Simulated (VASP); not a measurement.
# Be3PbO (Pm-3m) in VASP: notebook

The runs below take Be3PbO through single point, with PBEsol.

Program: VASP 6.6.1. These are calculated values, not measurements. Logs are shortened: lines on timing, memory, paths and dates and some standing lists are left out, and cuts for length are marked.

## 1. The cell of the first run

It takes space group Pm-3m (No. 221, cubic). The conventional cell has a = 3.838 Å, b = 3.838 Å, c = 3.838 Å, α = 90.00°, β = 90.00°, γ = 90.00°. Within 3.6 Å of Pb (site symmetry m-3m) lie 12 Be at 2.71 Å and 8 O at 3.32 Å. Within 2.5 Å of O (site symmetry m-3m) lie 6 Be at 1.92 Å. Be (site symmetry 4/mmm) has 2 O at 1.92 Å within 2.5 Å.

## 2. Single point, PBEsol

The input, INCAR:

```
SYSTEM = Be3PbO
PREC = Accurate
ENCUT = 520
EDIFF = 1E-6
ISMEAR = -1
SIGMA = 0.05
LREAL = .False.
LASPH = .True.
NELM = 100
ALGO = Normal
ISIF = 2
LWAVE = .False.
LCHARG = .False.
GGA = PS
NBANDS = 21
```

The input, KPOINTS:

```
Automatic mesh
0
Gamma
  5 5 5
  0 0 0
```

The input, POSCAR:

```
Be3PbO
1.0
    3.8376409505      0.0000000000      0.0000000000
    0.0000000000      3.8376409505      0.0000000000
    0.0000000000      0.0000000000      3.8376409505
Pb O Be
1 1 3
Direct
    0.0000000000      0.0000000000      0.0000000000
    0.5000000000      0.5000000000      0.5000000000
    0.5000000000      0.5000000000      0.0000000000
    0.0000000000      0.5000000000      0.5000000000
    0.5000000000      0.0000000000      0.5000000000
```

Potentials or basis: VASP PAW PBE potentials, release 64 (Pb_d, O, Be).

Command:

```sh
cat potpaw_PBE.64/Pb_d/POTCAR potpaw_PBE.64/O/POTCAR potpaw_PBE.64/Be/POTCAR > POTCAR
mpirun -np 1 vasp_std > vasp.out
```

OUTCAR:

```text
SYSTEM = Be3PbO
   PREC = Accurate
   ENCUT = 520
   EDIFF = 1E-6
   ISMEAR = -1
   LREAL = .False.
   LASPH = .True.
   NELM = 100
   ISIF = 2
   GGA = PS

 ion  position               nearest neighbor table
   1  0.000  0.000  0.000-   3 2.71   4 2.71   5 2.71   4 2.71   5 2.71   3 2.71   4 2.71   4 2.71
                             3 2.71   5 2.71   5 2.71   3 2.71
   2  0.500  0.500  0.500-   3 1.92   4 1.92   5 1.92   3 1.92   5 1.92   4 1.92
   3  0.500  0.500  0.000-   2 1.92   2 1.92   1 2.71   1 2.71   1 2.71   1 2.71
   4  0.000  0.500  0.500-   2 1.92   2 1.92   1 2.71   1 2.71   1 2.71   1 2.71
   5  0.500  0.000  0.500-   2 1.92   2 1.92   1 2.71   1 2.71   1 2.71   1 2.71

  LATTYP: Found a simple cubic cell.
 ALAT       =     3.8376409505

  Lattice vectors:

 A1 = (   3.8376409505,   0.0000000000,   0.0000000000)
 A2 = (   0.0000000000,   3.8376409505,   0.0000000000)
 A3 = (   0.0000000000,   0.0000000000,   3.8376409505)

Analysis of symmetry for initial positions (statically):
=====================================================================
 Subroutine PRICEL returns:
 Original cell was already a primitive cell.

 Routine SETGRP: Setting up the symmetry group for a
 simple cubic supercell.

 Subroutine GETGRP returns: Found 48 space group operations
 (whereof 48 operations were pure point group operations)
 out of a pool of 48 trial point group operations.

The static configuration has the point symmetry O_h .

Analysis of symmetry for dynamics (positions and initial velocities):
=====================================================================
 Subroutine PRICEL returns:
 Original cell was already a primitive cell.

 Routine SETGRP: Setting up the symmetry group for a
 simple cubic supercell.

 Subroutine GETGRP returns: Found 48 space group operations
 (whereof 48 operations were pure point group operations)
 out of a pool of 48 trial point group operations.

The dynamic configuration has the point symmetry O_h .

 Subroutine INISYM returns: Found 48 space group operations
 (whereof 48 operations are pure point group operations),
 and found     1 'primitive' translations

----------------------------------------------------------------------------------------

                                     Primitive cell

  volume of cell :      56.5188

  direct lattice vectors                    reciprocal lattice vectors
     3.837640950  0.000000000  0.000000000     0.260576748  0.000000000  0.000000000
     0.000000000  3.837640950  0.000000000     0.000000000  0.260576748  0.000000000
     0.000000000  0.000000000  3.837640950     0.000000000  0.000000000  0.260576748

  length of vectors
     3.837640950  3.837640950  3.837640950     0.260576748  0.260576748  0.260576748

  position of ions in fractional coordinates (direct lattice)
     0.000000000  0.000000000  0.000000000
     0.500000000  0.500000000  0.500000000
     0.500000000  0.500000000  0.000000000
     0.000000000  0.500000000  0.500000000
     0.500000000  0.000000000  0.500000000

  ion indices of the primitive-cell ions
   primitive index   ion index
                 1           1
                 2           2
                 3           3
                 4           4
                 5           5

----------------------------------------------------------------------------------------

 KPOINTS: Automatic mesh

Automatic generation of k-mesh.
 Grid dimensions read from file:
 generate k-points for:    5    5    5

 Generating k-lattice:

  Cartesian coordinates                     Fractional coordinates (reciprocal lattice)
     0.052115350  0.000000000  0.000000000     0.200000000  0.000000000  0.000000000
     0.000000000  0.052115350  0.000000000     0.000000000  0.200000000  0.000000000
     0.000000000  0.000000000  0.052115350     0.000000000  0.000000000  0.200000000

  Length of vectors
     0.052115350  0.052115350  0.052115350

  Shift w.r.t. Gamma in fractional coordinates (k-lattice)
     0.000000000  0.000000000  0.000000000

 Subroutine IBZKPT returns following result:
 ===========================================

 Found     10 irreducible k-points:

 Following reciprocal coordinates:
            Coordinates               Weight
  0.000000  0.000000  0.000000      1.000000
  0.200000  0.000000  0.000000      6.000000
  0.400000  0.000000  0.000000      6.000000
  0.200000  0.200000  0.000000     12.000000
  0.400000  0.200000  0.000000     24.000000
  0.400000  0.400000  0.000000     12.000000
  0.200000  0.200000  0.200000      8.000000
  0.400000  0.200000  0.200000     24.000000
  0.400000  0.400000  0.200000     24.000000
  0.400000  0.400000  0.400000      8.000000
   k-points           NKPTS =     10   k-points in BZ     NKDIM =     10   number of bands    NBANDS=     21
   number of dos      NEDOS =    301   number of ions     NIONS =      5
   total plane-waves  NPLWV =  27000
   dimension x,y,z NGX =    30 NGY =   30 NGZ =   30
   dimension x,y,z NGXF=    60 NGYF=   60 NGZF=   60
   ions per type =               1   1   3
   NGX,Y,Z   is equivalent  to a cutoff of  13.00, 13.00, 13.00 a.u.
   NGXF,Y,Z  is equivalent  to a cutoff of  25.99, 25.99, 25.99 a.u.
 SYSTEM =  Be3PbO
   PREC   = accura    normal or accurate (medium, high low for compatibility)
   ISTART =      0    job   : 0-new  1-cont  2-samecut
   ICHARG =      2    charge: 1-file 2-atom 10-const
   ISPIN  =      1    spin polarized calculation?
   LNONCOLLINEAR =      F non collinear calculations
   LSORBIT =      F    spin-orbit coupling
   LASPH  =      T    aspherical Exc in radial PAW
   ENCUT  =  520.0 eV  38.22 Ry    6.18 a.u.   7.14  7.14  7.14*2*pi/ulx,y,z
   NELM   =    100;   NELMIN=  2; NELMDL= -5     # of ELM steps
   EDIFF  = 0.1E-05   stopping-criterion for ELM
   LREAL  =      F    real-space projection
   EDIFFG = 0.1E-04   stopping-criterion for IOM
   NSW    =      0    number of steps for IOM
   IBRION =     -1    ionic relax: 0-MD 1-quasi-New 2-CG
   NFREE  =      0    steps in history (QN), initial steepest desc. (CG)
   ISIF   =      2    stress and relaxation
   ISYM   =      2    0-nonsym 1-usesym 2-fastsym
   POTIM  = 0.5000    time-step for ionic-motion
   TEBEG  =    0.0;   TEEND  =   0.0 temperature during run
   PSTRESS=    0.0 pullay stress
   NELECT =      26.0000    total number of electrons
   NUPDOWN=      -1.0000    fix difference up-down
   EMIN   =  10.00;   EMAX   =-10.00  energy-range for DOS
   EFERMI =   0.00;   METHOD = LEGACY
   ISMEAR =    -1;   SIGMA  =   0.05  broadening in eV -4-tet -1-fermi 0-gaus
   EFERMI_NEDOS =   21; number of points for ismear=-14 and -15
   IALGO  =     38    algorithm
   IMIX   =      4    mixing-type and parameters
     AMIX     =   0.40;   BMIX     =  1.00
     AMIX_MAG =   1.60;   BMIX_MAG =  1.00
  volume/ion in A,a.u.               =      11.30        76.28
  Fermi-wavevector in a.u.,A,eV,Ry     =   1.263771  2.388180 21.730087  1.597116
  Thomas-Fermi vector in A             =   2.397110
   LORBIT       =      0    0 simple, 1 ext, 2 COOP (PROOUT), +10 PAW based schemes
   GGA     = PS    functional components
   LHFCALC =     F    Hartree Fock is set to
   AEXX    =    0.0000 exact exchange contribution
   IVDW    =     0    specifies the selected vdW correction
   LEPSILON=     F    determine dielectric tensor
   LRPA    =     F    only Hartree local field effects (RPA)
 non-spin polarized calculation
  energy-cutoff  :      520.00
  volume of cell :       56.52
 maximum number of plane-waves:      1532
 NGX is ok and might be reduce to    30
   NGX = 15   NGY = 15   NGZ = 15

 number of electron      26.0000010 magnetization

 Free energy of the ion-electron system (eV)
  ---------------------------------------------------
  ext. energy  EPLUGINS =         0.00000000
  ---------------------------------------------------
  free energy    TOTEN  =       -21.54033103 eV

  energy without entropy =      -21.53477113  energy(sigma->0) =      -21.53755108

 E-fermi :   8.9829     XC(G=0): -11.1354

 val. band max:        8.8563311171   @ k =   0.4000   0.4000   0.0000
 cond. band min:       9.1462326621   @ k =   0.4000   0.4000   0.2000
 fundamental gap:      0.2899015449
 Fermi energy:         8.9829381215

 k-point     1 :       0.0000    0.0000    0.0000
  band No.  band energies     occupation
      1     -12.3480      2.00000
      2      -8.3422      2.00000
      3      -8.3422      2.00000
      4      -8.2068      2.00000
      5      -8.2068      2.00000
      6      -8.2068      2.00000
[... 13 lines left out ...]
     20      18.4577      0.00000
     21      18.4577      0.00000

 k-point     2 :       0.2000    0.0000    0.0000
  band No.  band energies     occupation
      1     -12.3278      2.00000
      2      -8.3414      2.00000
      3      -8.2942      2.00000
      4      -8.2339      2.00000
      5      -8.2339      2.00000
      6      -8.2049      2.00000
[... 13 lines left out ...]
     20      17.7962      0.00000
     21      17.8268      0.00000

 k-point     3 :       0.4000    0.0000    0.0000
  band No.  band energies     occupation
      1     -12.2947      2.00000
      2      -8.3400      2.00000
      3      -8.2772      2.00000
      4      -8.2772      2.00000
      5      -8.2191      2.00000
      6      -8.2019      2.00000
[... 13 lines left out ...]
     20      16.6741      0.00000
     21      16.9479      0.00000
[... 121 lines left out ...]
 k-point     9 :       0.4000    0.4000    0.2000
  band No.  band energies     occupation
      1     -12.2877      2.00000
      2      -8.3100      2.00000
      3      -8.2913      2.00000
      4      -8.2793      2.00000
      5      -8.2202      2.00000
      6      -8.1267      2.00000
[... 13 lines left out ...]
     20      16.0198      0.00000
     21      16.3940      0.00000

 k-point    10 :       0.4000    0.4000    0.4000
  band No.  band energies     occupation
      1     -12.2764      2.00000
      2      -8.3354      2.00000
      3      -8.3354      2.00000
      4      -8.3176      2.00000
      5      -8.1232      2.00000
      6      -8.1232      2.00000
[... 13 lines left out ...]
     20      16.3475      0.00000
     21      17.1685      0.00000

------------------------ aborting loop because EDIFF is reached ----------------------------------------

  FORCE on cell =-STRESS in cart. coord.  units (eV):
  Direction    XX          YY          ZZ          XY          YZ          ZX
  --------------------------------------------------------------------------------------
  -------------------------------------------------------------------------------------
  Total        0.0092417      0.0092417      0.0092417      0.0000000      0.0000000     -0.0000000
  in kB        0.2619804      0.2619804      0.2619804      0.0000000      0.0000000     -0.0000000
  external PRESSURE =       0.2619804 kB  Pullay stress =       0.0000000 kB

 VOLUME and BASIS-vectors are now :
 -----------------------------------------------------------------------------
  energy-cutoff  :      520.00
  volume of cell :       56.52
      direct lattice vectors                 reciprocal lattice vectors
     3.837640950  0.000000000  0.000000000     0.260576748  0.000000000  0.000000000
     0.000000000  3.837640950  0.000000000     0.000000000  0.260576748  0.000000000
     0.000000000  0.000000000  3.837640950     0.000000000  0.000000000  0.260576748

 POSITION                                       TOTAL-FORCE (eV/Angst)
 -----------------------------------------------------------------------------------
      0.00000      0.00000      0.00000         0.000000      0.000000      0.000000
      1.91882      1.91882      1.91882         0.000000      0.000000      0.000000
      1.91882      1.91882      0.00000         0.000000      0.000000      0.000000
      0.00000      1.91882      1.91882         0.000000      0.000000      0.000000
      1.91882      0.00000      1.91882         0.000000      0.000000      0.000000
 -----------------------------------------------------------------------------------
    total drift:                                0.000000      0.000000      0.000000

  FREE ENERGIE OF THE ION-ELECTRON SYSTEM (eV)
  ---------------------------------------------------
  free  energy   TOTEN  =       -21.5403310272 eV

  energy  without entropy=      -21.5347711253  energy(sigma->0) =      -21.53755108
```

Run time: 7.1 s. Hardware: 1 thread of Intel Xeon 6975P-C (Granite Rapids), shared host; peak memory 0.17 GiB.

What came out:

```yaml
Free_energy: -21.5403 eV
Pressure: 0.0 GPa
Band_gap_on_the_k_mesh: 0.29 eV, indirect (least direct gap 0.58 eV)
```

Caveat: the PAW data sets were made with another functional, which shifts forces and pressure a little; spin-orbit coupling is left out, which moves the levels of the heavy elements. A k mesh can miss the band edges.

## 3. Single point, PBEsol

This run uses another cell than the first one, of 11.08 Å³/atom, 0.980 times its volume.

The input, INCAR:

```
PREC = Accurate ; ENCUT = 520
EDIFF = 1E-7 ; ISMEAR = -1
SIGMA = 0.05 ; LREAL = False
LASPH = True ; NELM = 100
ALGO = Normal ; ISIF = 2
LWAVE = False ; LCHARG = False
GGA = PS ; NBANDS = 21
```

The input, KPOINTS:

```
Automatic mesh
0
Gamma
  5 5 5
```

Edit POSCAR of step 2 so:

```diff
@@ -2,5 +2,5 @@
 1.0
-    3.8376409505      0.0000000000      0.0000000000
-    0.0000000000      3.8376409505      0.0000000000
-    0.0000000000      0.0000000000      3.8376409505
+    3.8118841949      0.0000000000      0.0000000000
+    0.0000000000      3.8118841949      0.0000000000
+    0.0000000000      0.0000000000      3.8118841949
 Pb O Be
```

Potentials or basis: VASP PAW PBE potentials, release 64 (Pb_d, O, Be).

Command:

```sh
cat potpaw_PBE.64/Pb_d/POTCAR potpaw_PBE.64/O/POTCAR potpaw_PBE.64/Be/POTCAR > POTCAR
mpirun -np 1 vasp_std > vasp.out
```

Wall time 7.1 s (1 thread of Intel Xeon 6975P-C (Granite Rapids), shared host); peak memory 0.15 GiB.

It converged, with:

```
Free energy            : -21.5310 eV
Pressure               : 2.4 GPa
Band gap on the k mesh : 0.29 eV, indirect (least direct gap 0.52 eV)
```

Levels at points of the mesh, in eV from the valence-band top:
```
           k point  band 10  band 11  band 12  band 13  band 14  band 15  band 16  band 17
(0.00, 0.00, 0.00)    -8.34    -0.75    -0.75    -0.75     0.63     0.63     3.22     3.86
```

Caveat: the PAW data sets were made with another functional, which shifts forces and pressure a little; spin-orbit coupling is left out, which moves the levels of the heavy elements.

(Part 1 of 2 ends here.)
